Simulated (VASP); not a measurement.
Output of a VASP run:

File OSZICAR:
```
       N       E                     dE             d eps       ncg     rms          rms(c)
DAV:   1     0.302480662200E+03    0.30248E+03   -0.17467E+04 14432   0.122E+03
DAV:   2    -0.267709373670E+01   -0.30516E+03   -0.29311E+03 13062   0.366E+02
DAV:   3    -0.198053456201E+02   -0.17128E+02   -0.16741E+02 14788   0.934E+01
DAV:   4    -0.201710733152E+02   -0.36573E+00   -0.36382E+00 14108   0.129E+01
DAV:   5    -0.201757667024E+02   -0.46934E-02   -0.46918E-02 14548   0.171E+00    0.157E+01
DAV:   6    -0.221094658486E+02   -0.19337E+01   -0.29764E+01 13344   0.577E+01    0.207E+01
DAV:   7    -0.223728819055E+02   -0.26342E+00   -0.38377E+00 13286   0.200E+01    0.878E+00
DAV:   8    -0.223562042259E+02    0.16678E-01   -0.49471E-01 15154   0.735E+00    0.470E+00
DAV:   9    -0.223514165858E+02    0.47876E-02   -0.12369E-01 14338   0.315E+00    0.104E+00
DAV:  10    -0.223567179117E+02   -0.53013E-02   -0.47199E-02 14684   0.221E+00    0.304E-01
DAV:  11    -0.223574600305E+02   -0.74212E-03   -0.26161E-03 13454   0.397E-01    0.128E-01
DAV:  12    -0.223574398999E+02    0.20131E-04   -0.22915E-04 14808   0.161E-01    0.513E-02
DAV:  13    -0.223574613071E+02   -0.21407E-04   -0.15093E-04 14826   0.692E-02    0.306E-02
DAV:  14    -0.223574643069E+02   -0.29997E-05   -0.11149E-05 14184   0.330E-02    0.131E-02
DAV:  15    -0.223574626407E+02    0.16661E-05   -0.41532E-06 13260   0.127E-02    0.552E-03
DAV:  16    -0.223574627477E+02   -0.10693E-06   -0.76994E-07  7042   0.628E-03
   1 F= -.22357463E+02 E0= -.22357458E+02  d E =-.149603E-04  mag=     8.0631
```

File OUTCAR:
```
------------------------ aborting loop because EDIFF is reached ----------------------------------------
  FORCE on cell =-STRESS in cart. coord.  units (eV):
  Direction    XX          YY          ZZ          XY          YZ          ZX
  --------------------------------------------------------------------------------------
  Total        4.9923037      7.2390739      7.1442864      0.6399450      0.0000000      0.0000000
  in kB      115.9643793    168.1537735    165.9519891     14.8650458      0.0000000      0.0000000
  external PRESSURE =     150.0233806 kB  Pullay stress =       0.0000000 kB
  volume of cell :       68.97
      direct lattice vectors                 reciprocal lattice vectors
     1.907244000 -3.140690000  0.000000000     0.262158381 -0.159200685  0.000000000
     1.907244000  3.140690000  0.000000000     0.262158381  0.159200685  0.000000000
     0.000000000  0.000000000  5.757390000     0.000000000  0.000000000  0.173689814
 POSITION                                       TOTAL-FORCE (eV/Angst)
 -----------------------------------------------------------------------------------
      0.00000      0.00000      2.87870         0.360956      0.041481     -0.049248
      0.00000      0.00000      0.00000         0.360956      0.041481      0.049248
      1.90724      1.04690      1.43935        -0.014132     -0.348924      0.000000
      2.00869     -1.04690      4.31804        -0.707780      0.265962      0.000000
 -----------------------------------------------------------------------------------
    total drift:                                0.000039      0.000001     -0.000000
  FREE ENERGIE OF THE ION-ELECTRON SYSTEM (eV)
  ---------------------------------------------------
  free  energy   TOTEN  =       -22.3574627477 eV

  energy  without entropy=      -22.3574477874  energy(sigma->0) =      -22.35745776

 total charge

# of ion       s       p       d       tot
------------------------------------------
    1        0.295   6.267   4.934  11.496
    2        0.295   6.267   4.934  11.496
    3        1.243   1.591   0.035   2.869
    4        1.244   1.593   0.035   2.872
--------------------------------------------------
tot          3.076  15.718   9.938  28.732

 magnetization (x)

# of ion       s       p       d       tot
------------------------------------------
    1        0.046   0.033   4.241   4.321
    2        0.046   0.033   4.241   4.321
    3        0.014  -0.295   0.009  -0.273
    4        0.013  -0.295   0.009  -0.273
--------------------------------------------------
tot          0.120  -0.524   8.501   8.097
```
(Selected blocks of OUTCAR.)

### POSCAR
```
MnAs
1
    1.9072440000    -3.1406900000     0.0000000000
    1.9072440000     3.1406900000     0.0000000000
    0.0000000000     0.0000000000     5.7573900000
Mn As
2 2
Direct
  0.0000000000   0.0000000000   0.5000000000
  0.0000000000   0.0000000000   0.0000000000
  0.3333330000   0.6666670000   0.2500000000
  0.6932610000   0.3599270000   0.7500000000
```

### Question
Reconstruct the remaining input files.

### Answer
Several could match; the one computed here: the input of the run itself, PBE GGA + U (Dudarev), plane waves, VASP's PBE PAW potentials (set 64).

### KPOINTS
```
Regular mesh
0
Gamma
 9 9 5
0 0 0
```

### INCAR
```
SYSTEM = MnAs
PREC = Accurate
ENCUT = 400
EDIFF = 1E-6
NELM = 100
ALGO = Normal
LREAL = .FALSE.
LASPH = .TRUE.
ISMEAR = 1
SIGMA = 0.1
GGA = PE
LMAXMIX = 4
ISPIN = 2
MAGMOM = 3.6 3.6 0.0 0.0
LORBIT = 10
LWAVE = .FALSE.
LCHARG = .FALSE.
ISIF = 2
LDAU = .TRUE.
LDAUTYPE = 2
LDAUL = 2 -1
LDAUU = 6.0 0
LDAUJ = 0 0
LDAUPRINT = 1
```

POTCAR, in this order: Mn_pv As (PBE.64 set). Program: vasp_std.

The moments were started parallel, and other spin orders were not tried in this run.

The compound is MnAs in the NiAs type structure. The cell was not relaxed at this level, atoms are displaced from their ideal sites. The run is one of a series of settings (LDAU = .TRUE., LDAUJ = 0 0, LDAUL = 2 -1, LDAUTYPE = 2, LDAUU = 6.0 0 against the base run), some of them coarse on purpose.
